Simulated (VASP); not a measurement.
# Mg2Au (P1) in VASP: notebook

The runs below take Mg2Au through single point, molecular dynamics, with PBE.

Everything below comes from runs of VASP 6.6.1. Logs are shortened: lines on timing, memory, paths and dates and some standing lists are left out, and cuts for length are marked.

## Step 1: The cell of the first run

The typed cell holds 12 atoms: a = 6.237 Å, b = 4.593 Å, c = 8.315 Å, α = 90.42°, β = 90.29°, γ = 91.02°.

## Step 2: Single point, PBE

INCAR reads:

```
SYSTEM = Mg2Au
PREC = Accurate
ENCUT = 520
EDIFF = 1E-6
ISMEAR = -1
SIGMA = 0.1
LREAL = .False.
LASPH = .True.
NELM = 100
ALGO = Normal
ISIF = 2
LWAVE = .False.
LCHARG = .False.
GGA = PE
NBANDS = 42
```

KPOINTS reads:

```
Automatic mesh
0
Gamma
  3 3 2
  0 0 0
```

POSCAR reads:

```
Mg2Au
1.0
    6.2366700000     -0.0555080000     -0.0158040000
   -0.0410360000      4.5932450000     -0.0166830000
   -0.0213410000     -0.0304720000      8.3154060000
Mg Au
8 4
Direct
    0.8278323498      0.2494131321      0.0802803882
    0.7061565529      0.7901315304      0.5751628799
    0.3307946346      0.2431475508      0.4343831569
    0.2434648136      0.8100420474      0.9411374080
    0.4840438220      0.3282909697      0.7877248215
    0.0346108339      0.7493164472      0.2931165160
    0.9828971097      0.3071606254      0.7100076733
    0.5404234764      0.7399976381      0.2360404571
    0.2846287963      0.2538510090      0.1276812305
    0.2315992726      0.7239867852      0.6099392461
    0.7858017020      0.2267407410      0.3699623958
    0.7291965745      0.7326043863      0.9069043967
```

Potentials or basis: VASP PAW PBE potentials, release 64 (Mg, Au).

Started as:

```
$ cat potpaw_PBE.64/Mg/POTCAR potpaw_PBE.64/Au/POTCAR > POTCAR
$ mpirun -np 1 vasp_std > vasp.out
```

OUTCAR:

```text
SYSTEM = Mg2Au
   PREC = Accurate
   ENCUT = 520
   EDIFF = 1E-6
   ISMEAR = -1
   LREAL = .False.
   LASPH = .True.
   NELM = 100
   ISIF = 2
   GGA = PE

 ion  position               nearest neighbor table
   1  0.828  0.249  0.080-  11 2.43  12 2.73  12 2.83   9 2.87   6 3.14   8 3.18   6 3.20   8 3.21
                             7 3.24   5 3.26   9 3.41   4 3.51
   2  0.706  0.790  0.575-  11 2.68  12 2.78  10 2.99   8 3.00   7 3.05   5 3.09   7 3.11   6 3.13
                            11 3.14  10 3.31   5 3.35   3 3.37   3 3.59
   3  0.331  0.243  0.434-   9 2.57  10 2.72  10 2.86  11 2.89   8 3.10   5 3.11   6 3.12   8 3.14
                             7 3.18   6 3.22   2 3.37  11 3.44   2 3.59
   4  0.243  0.810  0.941-   9 2.56  10 2.78   5 2.98   9 3.01  12 3.07   5 3.08   8 3.09   6 3.22
                            12 3.23   7 3.38   7 3.42   1 3.51
   5  0.484  0.328  0.788-  12 2.57  10 2.84   4 2.98   4 3.08   2 3.09   3 3.11   9 3.11   7 3.18
                             7 3.19   1 3.26  12 3.31   2 3.35  10 3.48
   6  0.035  0.749  0.293-  11 2.78  10 2.91  11 2.91   9 3.10   9 3.10   8 3.12   3 3.12   2 3.13
                             1 3.14   8 3.19   1 3.20   3 3.22   4 3.22
   7  0.983  0.307  0.710-  10 2.59  12 3.02   2 3.05  11 3.09   2 3.11   3 3.18   5 3.18   5 3.19
                            10 3.23   1 3.24   4 3.38   4 3.42  12 3.48
   8  0.540  0.740  0.236-   9 2.86  11 2.90  12 2.99   2 3.00   9 3.01  11 3.05   4 3.09   3 3.10
                             6 3.12   3 3.14   1 3.18   6 3.19   1 3.21
   9  0.285  0.254  0.128-   4 2.56   3 2.57   8 2.86   1 2.87   4 3.01   8 3.01   6 3.10   6 3.10
                             5 3.11   1 3.41
  10  0.232  0.724  0.610-   7 2.59   3 2.72   4 2.78   5 2.84   3 2.86   6 2.91   2 2.99   7 3.23
                             2 3.31   5 3.48
  11  0.786  0.227  0.370-   1 2.43   2 2.68   6 2.78   3 2.89   8 2.90   6 2.91   8 3.05   7 3.09
                             2 3.14   3 3.44
  12  0.729  0.733  0.907-   5 2.57   1 2.73   2 2.78   1 2.83   8 2.99   7 3.02   4 3.07   4 3.23
                             5 3.31   7 3.48

  LATTYP: Found a triclinic cell.
 ALAT       =     4.5934585996
 B/A-ratio  =     1.7005839144
 C/A-ratio  =     1.8102893576
 COS(alpha) =     0.0002308224
 COS(beta)  =     0.0072732566
 COS(gamma) =     0.6022639885

  Lattice vectors:

 A1 = (   0.0410360000,  -4.5932450000,   0.0166830000)
 A2 = (   6.2777060000,  -4.6487530000,   0.0008790000)
 A3 = (  -0.0213410000,  -0.0304720000,   8.3154060000)

Analysis of symmetry for initial positions (statically):
=====================================================================
 Subroutine PRICEL returns:
 Original cell was already a primitive cell.

 Routine SETGRP: Setting up the symmetry group for a
 triclinic supercell.

 Subroutine GETGRP returns: Found  1 space group operations
 (whereof  1 operations were pure point group operations)
 out of a pool of  2 trial point group operations.

The static configuration has the point symmetry C_1 .

Analysis of symmetry for dynamics (positions and initial velocities):
=====================================================================
 Subroutine PRICEL returns:
 Original cell was already a primitive cell.

 Routine SETGRP: Setting up the symmetry group for a
 triclinic supercell.

 Subroutine GETGRP returns: Found  1 space group operations
 (whereof  1 operations were pure point group operations)
 out of a pool of  2 trial point group operations.

The dynamic configuration has the point symmetry C_1 .

 Subroutine INISYM returns: Found  1 space group operations
 (whereof  1 operations are pure point group operations),
 and found     1 'primitive' translations

----------------------------------------------------------------------------------------

                                     Primitive cell

  volume of cell :     238.1840

  direct lattice vectors                    reciprocal lattice vectors
     6.236670000 -0.055508000 -0.015804000     0.160355798  0.001434131  0.000416799
    -0.041036000  4.593245000 -0.016683000     0.001939900  0.217731255  0.000802860
    -0.021341000 -0.030472000  8.315406000     0.000308659  0.000439555  0.120261113

  length of vectors
[... 42 lines left out ...]
     0.053451933  0.000478044  0.000138933     0.333333333 -0.000000000 -0.000000000
     0.000646633  0.072577085  0.000267620    -0.000000000  0.333333333  0.000000000
     0.000154330  0.000219777  0.060130557     0.000000000  0.000000000  0.500000000

  Length of vectors
     0.053454251  0.072580459  0.060131156

  Shift w.r.t. Gamma in fractional coordinates (k-lattice)
     0.000000000  0.000000000  0.000000000

 Subroutine IBZKPT returns following result:
 ===========================================

 Found     10 irreducible k-points:

 Following reciprocal coordinates:
            Coordinates               Weight
  0.000000  0.000000  0.000000      1.000000
  0.333333  0.000000  0.000000      2.000000
 -0.000000  0.333333 -0.000000      2.000000
  0.333333  0.333333 -0.000000      2.000000
 -0.333333  0.333333 -0.000000      2.000000
  0.000000  0.000000  0.500000      1.000000
  0.333333  0.000000  0.500000      2.000000
  0.000000  0.333333  0.500000      2.000000
  0.333333  0.333333  0.500000      2.000000
 -0.333333  0.333333  0.500000      2.000000
   k-points           NKPTS =     10   k-points in BZ     NKDIM =     10   number of bands    NBANDS=     42
   number of dos      NEDOS =    301   number of ions     NIONS =     12
   total plane-waves  NPLWV = 110592
   dimension x,y,z NGX =    48 NGY =   36 NGZ =   64
   dimension x,y,z NGXF=    96 NGYF=   72 NGZF=  128
   ions per type =               8   4
   NGX,Y,Z   is equivalent  to a cutoff of  12.79, 13.03, 12.80 a.u.
   NGXF,Y,Z  is equivalent  to a cutoff of  25.59, 26.06, 25.59 a.u.
 SYSTEM =  Mg2Au
   PREC   = accura    normal or accurate (medium, high low for compatibility)
   ISTART =      0    job   : 0-new  1-cont  2-samecut
   ICHARG =      2    charge: 1-file 2-atom 10-const
   ISPIN  =      1    spin polarized calculation?
   LNONCOLLINEAR =      F non collinear calculations
   LSORBIT =      F    spin-orbit coupling
   LASPH  =      T    aspherical Exc in radial PAW
   ENCUT  =  520.0 eV  38.22 Ry    6.18 a.u.  11.60  8.54 15.46*2*pi/ulx,y,z
   NELM   =    100;   NELMIN=  2; NELMDL= -5     # of ELM steps
   EDIFF  = 0.1E-05   stopping-criterion for ELM
   LREAL  =      F    real-space projection
   EDIFFG = 0.1E-04   stopping-criterion for IOM
   NSW    =      0    number of steps for IOM
   IBRION =     -1    ionic relax: 0-MD 1-quasi-New 2-CG
   NFREE  =      0    steps in history (QN), initial steepest desc. (CG)
   ISIF   =      2    stress and relaxation
   ISYM   =      2    0-nonsym 1-usesym 2-fastsym
   POTIM  = 0.5000    time-step for ionic-motion
   TEBEG  =    0.0;   TEEND  =   0.0 temperature during run
   PSTRESS=    0.0 pullay stress
   NELECT =      60.0000    total number of electrons
   NUPDOWN=      -1.0000    fix difference up-down
   EMIN   =  10.00;   EMAX   =-10.00  energy-range for DOS
   EFERMI =   0.00;   METHOD = LEGACY
   ISMEAR =    -1;   SIGMA  =   0.10  broadening in eV -4-tet -1-fermi 0-gaus
   EFERMI_NEDOS =   21; number of points for ismear=-14 and -15
   IALGO  =     38    algorithm
   IMIX   =      4    mixing-type and parameters
     AMIX     =   0.40;   BMIX     =  1.00
     AMIX_MAG =   1.60;   BMIX_MAG =  1.00
  volume/ion in A,a.u.               =      19.85       133.95
  Fermi-wavevector in a.u.,A,eV,Ry     =   1.033922  1.953829 14.544551  1.068994
  Thomas-Fermi vector in A             =   2.168192
   LORBIT       =      0    0 simple, 1 ext, 2 COOP (PROOUT), +10 PAW based schemes
   GGA     = PE    functional components
   LHFCALC =     F    Hartree Fock is set to
   AEXX    =    0.0000 exact exchange contribution
   IVDW    =     0    specifies the selected vdW correction
   LEPSILON=     F    determine dielectric tensor
   LRPA    =     F    only Hartree local field effects (RPA)
 non-spin polarized calculation
  energy-cutoff  :      520.00
  volume of cell :      238.18
 maximum number of plane-waves:      6432
 NGX is ok and might be reduce to    48
   NGX = 23   NGY = 17   NGZ = 31

 number of electron      60.0000002 magnetization

 Free energy of the ion-electron system (eV)
  ---------------------------------------------------
  ext. energy  EPLUGINS =         0.00000000
  ---------------------------------------------------
  free energy    TOTEN  =       -30.33311426 eV

  energy without entropy =      -30.20407047  energy(sigma->0) =      -30.26859237

 E-fermi :   4.9266     XC(G=0):  -9.8376

 val. band max:        4.9235650618   @ k =  -0.3333   0.3333  -0.0000
 cond. band min:       5.0024830855   @ k =   0.3333   0.3333  -0.0000
 fundamental gap:      0.0789180238
 Fermi energy:         4.9265964460

 k-point     1 :       0.0000    0.0000    0.0000
  band No.  band energies     occupation
      1      -3.2514      2.00000
      2      -1.2009      2.00000
      3      -1.1833      2.00000
      4      -1.0088      2.00000
      5      -0.4758      2.00000
      6      -0.3340      2.00000
[... 439 lines left out ...]
     41       9.9270      0.00000
     42      10.1610      0.00000

------------------------ aborting loop because EDIFF is reached ----------------------------------------

  FORCE on cell =-STRESS in cart. coord.  units (eV):
  Direction    XX          YY          ZZ          XY          YZ          ZX
  --------------------------------------------------------------------------------------
  -------------------------------------------------------------------------------------
  Total       -1.7970271     -0.4779168      5.8738174      1.7892793      0.7410581      0.3088665
  in kB      -12.0879483     -3.2147725     39.5110348     12.0358312      4.9848286      2.0776329
  external PRESSURE =       8.0694380 kB  Pullay stress =       0.0000000 kB

 VOLUME and BASIS-vectors are now :
 -----------------------------------------------------------------------------
  energy-cutoff  :      520.00
  volume of cell :      238.18
      direct lattice vectors                 reciprocal lattice vectors
     6.236670000 -0.055508000 -0.015804000     0.160355798  0.001434131  0.000416799
    -0.041036000  4.593245000 -0.016683000     0.001939900  0.217731255  0.000802860
    -0.021341000 -0.030472000  8.315406000     0.000308659  0.000439555  0.120261113

 POSITION                                       TOTAL-FORCE (eV/Angst)
 -----------------------------------------------------------------------------------
      5.15097      1.09722      0.65032         0.156843     -0.075947     -1.585702
      4.35937      3.57254      4.75837        -0.124291     -0.288063      0.178918
      2.04381      1.08524      3.60279         0.025483     -0.125369      0.623131
      1.46508      3.67853      7.80858        -0.454321     -0.701367     -0.251011
      2.98854      1.45705      6.53713        -0.188548     -0.910022      0.012916
      0.17885      3.43094      2.42433         0.236076     -0.154671     -0.059890
      6.10225      1.33467      5.88334        -0.213868     -0.664276      0.296099
      3.33504      3.36180      1.94189         0.007642      0.065174     -0.371836
      1.76199      1.14631      1.05299        -0.144748      0.626847     -0.387955
      1.40168      3.29401      5.05615         0.457322      0.915028     -0.156723
      4.88359      0.98658      3.06019        -0.331262      0.551574      1.668715
      4.49834      3.29692      7.51753         0.573670      0.761091      0.033338
 -----------------------------------------------------------------------------------
    total drift:                                0.000522      0.000100      0.000558

  FREE ENERGIE OF THE ION-ELECTRON SYSTEM (eV)
  ---------------------------------------------------
  free  energy   TOTEN  =       -30.3331142635 eV

  energy  without entropy=      -30.2040704706  energy(sigma->0) =      -30.26859237
```

Wall time 52 s (1 thread of Intel Xeon 6975P-C (Granite Rapids), shared host); peak memory 0.35 GiB.

Results:

```
Free energy            : -30.3331 eV
Pressure               : 0.8 GPa
Largest force          : 1.788 eV/Å
Band gap on the k mesh : zero (bands 30 and 31 overlap by 1.82 eV)
```

Forces in eV/Å, atoms in the order of the input:
```
Mg   0.157 -0.076 -1.586
Mg  -0.124 -0.288  0.179
Mg   0.025 -0.125  0.623
Mg  -0.454 -0.701 -0.251
Mg  -0.189 -0.910  0.013
Mg   0.236 -0.155 -0.060
Mg  -0.214 -0.664  0.296
Mg   0.008  0.065 -0.372
Au  -0.145  0.627 -0.388
Au   0.457  0.915 -0.157
Au  -0.331  0.552  1.669
Au   0.574  0.761  0.033
```

Caveat: the k points lie up to 0.46 Å⁻¹ apart, too coarse for converged energies and pressures of a metal; spin-orbit coupling is left out, which moves the levels of the heavy elements; forces of over 1 eV/Å act on the atoms, so gaps and moduli don't describe the material at rest.

[end of part 1 of 2]

The gap in the log of VASP goes by the Fermi energy; the results here count the filled bands.